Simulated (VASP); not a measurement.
```
CELL_PARAMETERS angstrom
      0.00000     2.02633     2.06324
      2.08951     0.00000     2.06324
      2.08951     2.02633     0.00000
ATOMIC_POSITIONS crystal
  Li 0.00000 0.00000 0.00000
  H  0.48511 0.51489 0.51489
```

The base run (VASP): PBE GGA, plane waves, VASP's PBE PAW potentials (set 64). Settings: 520 eV cut-off, 10×10×10 Γ-centred mesh, Gaussian smearing of 0.050 eV, potentials Li_sv H.

One setting is varied; ΔE counts from the base run. The base run took about 30 core-seconds. Costs are core time on shared hosts, one run each; read them as rough ratios.

Pressures at a finite cut-off, here 520 eV, hold a Pulay part, which this task's highest cut-off puts under 0.2 GPa.

| setting | cost over the base run | electronic steps | ΔE (meV/atom) | pressure (GPa) |
|---|---|---|---|---|
| SYMPREC = 1E-3 | within a factor of 2 | 11 | 0.0 | -2.74 |
| ISYM = 1 | within a factor of 2 | 11 | 0.0 | -2.74 |
| base run | reference | 11 | 0.0 | -2.74 |
| ISYM = 0 | within a factor of 2 | 11 | 0.0 | -2.74 |
| ISYM = -1 | about 3 times | 11 | 0.0 | -2.74 |

Left out are runs that failed, have no time on record or changed the cell.

The compound is LiH in the rock salt structure. The cell was not relaxed at this level, it is distorted from the ideal structure.
